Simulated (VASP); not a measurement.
Here is a VASP 6.6.1 calculation.

POSCAR

```
YCu
1.0
    0.0000000000      2.8780000000      2.8780000000
    2.8780000000      0.0000000000      2.8780000000
    2.8780000000      2.8780000000      0.0000000000
Y Cu
1 1
Direct
    0.5000000000      0.5000000000      0.5000000000
    0.0000000000      0.0000000000      0.0000000000
```

File INCAR.step1:

```
  ALGO = Normal
  EDIFF = 1E-7
  ENCUT = 520
  GGA = PE
  ISIF = 2
  ISMEAR = -1
  LASPH = T
  LCHARG = T
  LMAXMIX = 4
  LREAL = F
  LWAVE = F
  NELM = 60
  PREC = Accurate
  SIGMA = 0.05
```

File KPOINTS.step1:

```
k-points
0
Gamma
  8 8 8
```

The input INCAR.step2:

```
  ALGO = Normal
  EDIFF = 1E-7
  ENCUT = 520
  GGA = PE
  ICHARG = 11
  ISIF = 2
  ISMEAR = 0
  LASPH = T
  LCHARG = F
  LMAXMIX = 4
  LREAL = F
  LWAVE = F
  NELM = 60
  PREC = Accurate
  SIGMA = 0.05
```

Contents of KPOINTS.step2:

```
path GXWKGLUWLK,UX
20
line-mode
reciprocal
 0.0000000000  0.0000000000  0.0000000000  G
 0.5000000000  0.0000000000  0.5000000000  X

 0.5000000000  0.0000000000  0.5000000000  X
 0.5000000000  0.2500000000  0.7500000000  W

 0.5000000000  0.2500000000  0.7500000000  W
 0.3750000000  0.3750000000  0.7500000000  K

 0.3750000000  0.3750000000  0.7500000000  K
 0.0000000000  0.0000000000  0.0000000000  G

 0.0000000000  0.0000000000  0.0000000000  G
 0.5000000000  0.5000000000  0.5000000000  L

 0.5000000000  0.5000000000  0.5000000000  L
 0.6250000000  0.2500000000  0.6250000000  U

 0.6250000000  0.2500000000  0.6250000000  U
 0.5000000000  0.2500000000  0.7500000000  W

 0.5000000000  0.2500000000  0.7500000000  W
 0.5000000000  0.5000000000  0.5000000000  L

 0.5000000000  0.5000000000  0.5000000000  L
 0.3750000000  0.3750000000  0.7500000000  K

 0.6250000000  0.2500000000  0.6250000000  U
 0.5000000000  0.0000000000  0.5000000000  X
```

Potentials or basis: VASP PAW PBE potentials, release 64 (Y_sv, Cu).

Command:

```sh
$ cat potpaw_PBE.64/Y_sv/POTCAR potpaw_PBE.64/Cu/POTCAR > POTCAR
$ cp INCAR.step1 INCAR
$ cp KPOINTS.step1 KPOINTS
$ mpirun -np 1 vasp_std > vasp.out
$ cp INCAR.step2 INCAR
$ cp KPOINTS.step2 KPOINTS
$ mpirun -np 1 vasp_std > vasp.out
```

What does it give for the band gap along the path?

None (metal or under the smearing width).

Levels at the corners of the path, in eV from the Fermi level:
| point | band 9 | band 10 | band 11 | band 12 | band 13 | band 14 |
| --- | --- | --- | --- | --- | --- | --- |
| Γ | -3.40 | -3.40 | 2.01 | 2.01 | 2.01 | 3.28 |
| X | -3.00 | -3.00 | -0.39 | 0.64 | 3.37 | 3.37 |
| X | -3.00 | -3.00 | -0.39 | 0.64 | 3.37 | 3.37 |
| W | -3.00 | -2.70 | -0.13 | -0.13 | 0.41 | 4.14 |
| W | -3.00 | -2.70 | -0.13 | -0.13 | 0.41 | 4.15 |
| K | -3.04 | -2.89 | -0.35 | -0.32 | 1.56 | 2.93 |
| K | -3.04 | -2.89 | -0.35 | -0.32 | 1.56 | 2.93 |
| Γ | -3.40 | -3.40 | 2.01 | 2.01 | 2.01 | 3.28 |
| Γ | -3.40 | -3.40 | 2.01 | 2.01 | 2.01 | 3.28 |
| L | -3.06 | -2.58 | -2.09 | 0.38 | 0.38 | 3.58 |
| L | -3.06 | -2.58 | -2.09 | 0.38 | 0.38 | 3.58 |
| U | -3.04 | -2.89 | -0.35 | -0.32 | 1.56 | 2.93 |
| U | -3.04 | -2.89 | -0.35 | -0.32 | 1.56 | 2.93 |
| W | -3.00 | -2.70 | -0.13 | -0.13 | 0.41 | 4.12 |
| W | -3.00 | -2.70 | -0.13 | -0.13 | 0.41 | 4.13 |
| L | -3.06 | -2.58 | -2.09 | 0.38 | 0.38 | 3.58 |
| L | -3.06 | -2.58 | -2.09 | 0.38 | 0.38 | 3.58 |
| K | -3.04 | -2.89 | -0.35 | -0.32 | 1.56 | 2.93 |
| U | -3.04 | -2.89 | -0.35 | -0.32 | 1.56 | 2.93 |
| X | -3.00 | -3.00 | -0.39 | 0.64 | 3.37 | 3.37 |

Caveat: the log is that of the step along the path at fixed density, whose energy, stress, charges and moments have no meaning.

Time and hardware: the PBE band structure behind this (2 atoms in its input) took 2 min of wall time on one MPI rank of Intel Xeon Platinum 8488C (Sapphire Rapids). The host was shared, so the time is rough.
